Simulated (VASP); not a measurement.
Calculation: LDA (Ceperley-Alder, Perdew-Zunger), VASP's LDA PAW potentials (set 64) (plane waves; VASP).

VASP input:

### KPOINTS
```
Automatic mesh
0
Gamma
2 2 3
0 0 0
```

**POSCAR**
```
PdI2
1
    7.0428510000     0.0000000000     0.0000000000
    0.0000000000     8.0333760000     0.0000000000
    0.0000000000     0.0000000000     3.9073600000
Pd I
2 4
Direct
  0.0000000000   0.0000000000   0.0000000000
  0.5000000000   0.5000000000   0.5000000000
  0.3031900000   0.3593300000   0.0000000000
  0.6968100000   0.6406700000   0.0000000000
  0.8031900000   0.1406700000   0.5000000000
  0.1968100000   0.8593300000   0.5000000000
```

**INCAR**
```
# general
SYSTEM   = PdI2
PREC     = Accurate
ENCUT    = 300
LREAL    = .False.
LASPH    = .True.

# electronic loop
EDIFF    = 1E-8
NELM     = 100
ALGO     = Normal
LMAXMIX  = 4

# smearing
ISMEAR   = 0
SIGMA    = 0.01

# ions
IBRION   = 8
NSW      = 1
ISIF     = 2

# output
LWAVE    = .False.
LCHARG   = .False.

# other
LEPSILON = .True.
```

POTCAR, in this order: Pd I (LDA.64 set). Program: vasp_std.

Output of the run:

OUTCAR:
```
 ion  position               nearest neighbor table
   1  0.000  0.000  0.000-   5 2.65   6 2.65   5 2.65   6 2.65
   2  0.500  0.500  0.500-   3 2.65   4 2.65   3 2.65   4 2.65
   3  0.303  0.359  0.000-   2 2.65   2 2.65
   4  0.697  0.641  0.000-   2 2.65   2 2.65
   5  0.803  0.141  0.500-   1 2.65   1 2.65
   6  0.197  0.859  0.500-   1 2.65   1 2.65
  LATTYP: Found a simple orthorhombic cell.
 ALAT       =     3.9073600000
 B/A-ratio  =     1.8024576696
 C/A-ratio  =     2.0559600344
 Subroutine PRICEL returns:
 Original cell was already a primitive cell.
 Subroutine GETGRP returns: Found  8 space group operations
The static configuration has the point symmetry C_2h.
 The point group associated with its full space group is D_2h.
The dynamic configuration has the point symmetry C_2h.
 Subroutine INISYM returns: Found  8 space group operations
 Subroutine IBZKPT returns following result:
 Found      8 irreducible k-points:

 Following reciprocal coordinates:
            Coordinates               Weight
  0.000000  0.000000  0.000000      1.000000
  0.500000  0.000000  0.000000      1.000000
  0.000000  0.500000  0.000000      1.000000
  0.500000  0.500000  0.000000      1.000000
  0.000000  0.000000  0.333333      2.000000
  0.500000  0.000000  0.333333      2.000000
  0.000000  0.500000  0.333333      2.000000
  0.500000  0.500000  0.333333      2.000000
 Subroutine IBZKPT_HF returns following result:
   k-points           NKPTS =      8   k-points in BZ     NKDIM =      8   number of bands    NBANDS=     28
   number of dos      NEDOS =    301   number of ions     NIONS =      6
   total plane-waves  NPLWV =  46080
   dimension x,y,z NGX =    40 NGY =   48 NGZ =   24
   dimension x,y,z NGXF=    80 NGYF=   96 NGZF=   48
   ions per type =               2   4
   PREC   = accura    normal or accurate (medium, high low for compatibility)
   ISTART =      0    job   : 0-new  1-cont  2-samecut
   ICHARG =      2    charge: 1-file 2-atom 10-const
   ISPIN  =      1    spin polarized calculation?
   LNONCOLLINEAR =      F non collinear calculations
   LSORBIT =      F    spin-orbit coupling
   INIWAV =      1    electr: 0-lowe 1-rand  2-diag
   ENCUT  =  300.0 eV  22.05 Ry    4.70 a.u.   9.95 11.35  5.52*2*pi/ulx,y,z
   NELM   =    100;   NELMIN=  2; NELMDL= -5     # of ELM steps
   EDIFF  = 0.1E-07   stopping-criterion for ELM
   LREAL  =      F    real-space projection
   NLSPLINE    = F    spline interpolate recip. space projectors
   LMAXMIX     =    4 max onsite mixed and CHGCAR
   VOSKOWN=      0    Vosko Wilk Nusair interpolation
   EDIFFG = 0.1E-06   stopping-criterion for IOM
   NSW    =      1    number of steps for IOM
   NBLOCK =      1;   KBLOCK =      1    inner block; outer block
   IBRION =      8    ionic relax: 0-MD 1-quasi-New 2-CG
   NFREE  =      0    steps in history (QN), initial steepest desc. (CG)
   ISIF   =      2    stress and relaxation
   ISYM   =      2    0-nonsym 1-usesym 2-fastsym
   TEIN   =    0.0    initial temperature
   TEBEG  =    0.0;   TEEND  =   0.0 temperature during run
   SMASS  =  -3.00    Nose mass-parameter (am)
   PSTRESS=    0.0 pullay stress
   NELECT =      48.0000    total number of electrons
   EFERMI =   0.00;   METHOD = LEGACY
   ISMEAR =     0;   SIGMA  =   0.01  broadening in eV -4-tet -1-fermi 0-gaus
   IALGO  =     38    algorithm
   LDIAG  =      T    sub-space diagonalisation (order eigenvalues)
   IMIX   =      4    mixing-type and parameters
     AMIX     =   0.40;   BMIX     =  1.00
     AMIX_MAG =   1.60;   BMIX_MAG =  1.00
     AMIN     =   0.10
   GGA     = CA    functional components
   VOSKOWN =     0    Vosko Wilk Nusair interpolation
   LHFCALC =     F    Hartree Fock is set to
...
```

OUTCAR:
```


   1 f  =    5.733892 THz    36.027103 2PiTHz  191.262033 cm-1    23.713459 meV
             X         Y         Z           dx          dy          dz
      0.000000  0.000000  0.000000    -0.000000    0.000000    0.589820
      3.521425  4.016688  1.953680    -0.000000   -0.000000   -0.589820
      2.135322  2.886633  0.000000     0.000000    0.000000    0.275783
      4.907529  5.146743  0.000000     0.000000    0.000000    0.275783
      5.656747  1.130055  1.953680     0.000000   -0.000000   -0.275783
      1.386104  6.903321  1.953680     0.000000   -0.000000   -0.275783

   2 f  =    5.662759 THz    35.580163 2PiTHz  188.889302 cm-1    23.419278 meV
             X         Y         Z           dx          dy          dz
      0.000000  0.000000  0.000000     0.451445   -0.389757    0.000000
      3.521425  4.016688  1.953680     0.451445    0.389757    0.000000
      2.135322  2.886633  0.000000    -0.207185   -0.170931   -0.000000
      4.907529  5.146743  0.000000    -0.207185   -0.170931   -0.000000
      5.656747  1.130055  1.953680    -0.207185    0.170931   -0.000000
      1.386104  6.903321  1.953680    -0.207185    0.170931   -0.000000

   3 f  =    5.653127 THz    35.519647 2PiTHz  188.568032 cm-1    23.379446 meV
             X         Y         Z           dx          dy          dz
      0.000000  0.000000  0.000000     0.000000   -0.000000   -0.593228
      3.521425  4.016688  1.953680     0.000000    0.000000   -0.593228
      2.135322  2.886633  0.000000    -0.000000   -0.000000    0.272103
      4.907529  5.146743  0.000000    -0.000000   -0.000000    0.272103
      5.656747  1.130055  1.953680    -0.000000    0.000000    0.272103
      1.386104  6.903321  1.953680    -0.000000    0.000000    0.272103

   4 f  =    5.609488 THz    35.245453 2PiTHz  187.112382 cm-1    23.198968 meV
             X         Y         Z           dx          dy          dz
      0.000000  0.000000  0.000000     0.477925   -0.355957   -0.000000
      3.521425  4.016688  1.953680    -0.477925   -0.355957   -0.000000
      2.135322  2.886633  0.000000     0.214371    0.162746    0.000000
      4.907529  5.146743  0.000000     0.214371    0.162746    0.000000
      5.656747  1.130055  1.953680    -0.214371    0.162746    0.000000
      1.386104  6.903321  1.953680    -0.214371    0.162746    0.000000

   5 f  =    3.843253 THz    24.147871 2PiTHz  128.197121 cm-1    15.894410 meV
             X         Y         Z           dx          dy          dz
      0.000000  0.000000  0.000000    -0.000000    0.000000   -0.000000
      3.521425  4.016688  1.953680    -0.000000   -0.000000   -0.000000
      2.135322  2.886633  0.000000    -0.385671   -0.318211   -0.000000
      4.907529  5.146743  0.000000     0.385671    0.318211    0.000000
      5.656747  1.130055  1.953680     0.385671   -0.318211   -0.000000
      1.386104  6.903321  1.953680    -0.385671    0.318211   -0.000000

   6 f  =    3.558492 THz    22.358665 2PiTHz  118.698518 cm-1    14.716734 meV
             X         Y         Z           dx          dy          dz
      0.000000  0.000000  0.000000    -0.000000    0.000000   -0.000000
      3.521425  4.016688  1.953680    -0.000000   -0.000000   -0.000000
      2.135322  2.886633  0.000000     0.392726    0.309461   -0.000000
      4.907529  5.146743  0.000000    -0.392726   -0.309461    0.000000
      5.656747  1.130055  1.953680     0.392726   -0.309461    0.000000
      1.386104  6.903321  1.953680    -0.392726    0.309461   -0.000000

   7 f  =    3.191293 THz    20.051486 2PiTHz  106.450081 cm-1    13.198122 meV
             X         Y         Z           dx          dy          dz
      0.000000  0.000000  0.000000    -0.000000   -0.000000   -0.000000
      3.521425  4.016688  1.953680    -0.000000    0.000000   -0.000000
      2.135322  2.886633  0.000000     0.000000    0.000000    0.500000
      4.907529  5.146743  0.000000    -0.000000   -0.000000   -0.500000
      5.656747  1.130055  1.953680     0.000000   -0.000000    0.500000
      1.386104  6.903321  1.953680    -0.000000    0.000000   -0.500000

   8 f  =    3.187851 THz    20.029859 2PiTHz  106.335268 cm-1    13.183887 meV
             X         Y         Z           dx          dy          dz
      0.000000  0.000000  0.000000     0.000000   -0.000000    0.000000
      3.521425  4.016688  1.953680     0.000000   -0.000000   -0.000000
      2.135322  2.886633  0.000000    -0.000000   -0.000000   -0.500000
      4.907529  5.146743  0.000000     0.000000    0.000000    0.500000
      5.656747  1.130055  1.953680    -0.000000    0.000000    0.500000
      1.386104  6.903321  1.953680     0.000000   -0.000000   -0.500000

   9 f  =    2.746170 THz    17.254697 2PiTHz   91.602381 cm-1    11.357243 meV
             X         Y         Z           dx          dy          dz
      0.000000  0.000000  0.000000    -0.380311   -0.402177    0.000000
      3.521425  4.016688  1.953680    -0.380311    0.402177    0.000000
      2.135322  2.886633  0.000000     0.175765   -0.256740    0.000000
      4.907529  5.146743  0.000000     0.175765   -0.256740    0.000000
      5.656747  1.130055  1.953680     0.175765    0.256740   -0.000000
      1.386104  6.903321  1.953680     0.175765    0.256740    0.000000

  10 f  =    2.685016 THz    16.870453 2PiTHz   89.562495 cm-1    11.104329 meV
             X         Y         Z           dx          dy          dz
      0.000000  0.000000  0.000000    -0.298390   -0.470747    0.000000
      3.521425  4.016688  1.953680     0.298390   -0.470747    0.000000
      2.135322  2.886633  0.000000    -0.220861    0.214244    0.000000
      4.907529  5.146743  0.000000    -0.220861    0.214244    0.000000
      5.656747  1.130055  1.953680     0.220861    0.214244   -0.000000
      1.386104  6.903321  1.953680     0.220861    0.214244    0.000000

  11 f  =    1.081140 THz     6.793002 2PiTHz   36.062945 cm-1     4.471233 meV
             X         Y         Z           dx          dy          dz
      0.000000  0.000000  0.000000     0.000000   -0.000000    0.000000
      3.521425  4.016688  1.953680    -0.000000    0.000000   -0.000000
      2.135322  2.886633  0.000000    -0.309461    0.392726   -0.000000
      4.907529  5.146743  0.000000     0.309461   -0.392726   -0.000000
      5.656747  1.130055  1.953680    -0.309461   -0.392726    0.000000
      1.386104  6.903321  1.953680     0.309461    0.392726    0.000000

  12 f  =    0.933806 THz     5.867274 2PiTHz   31.148406 cm-1     3.861908 meV
             X         Y         Z           dx          dy          dz
      0.000000  0.000000  0.000000    -0.000000    0.000000    0.000000
      3.521425  4.016688  1.953680    -0.000000   -0.000000   -0.000000
      2.135322  2.886633  0.000000     0.318211   -0.385671   -0.000000
      4.907529  5.146743  0.000000    -0.318211    0.385671   -0.000000
      5.656747  1.130055  1.953680    -0.318211   -0.385671    0.000000
      1.386104  6.903321  1.953680     0.318211    0.385671    0.000000

...
```
(Selected blocks of OUTCAR.)

At this cut-off the stress carries a Pulay error, which pulls relaxed volumes low.

The structure comes from a computed database's PdI2 entry (Pnnm); how it stands against other phases isn't given here. The cell was not relaxed at this level. The k-mesh is coarse (spacing up to 0.54 per Å, 2π included), so the numbers may not be converged in it. The run is one of a series of settings (EDIFF = 1E-8, GGA removed, IBRION = 8, LEPSILON = .TRUE., NSW = 1, POTCAR Pd I (LDA.64 set) against the base run), some of them coarse on purpose.
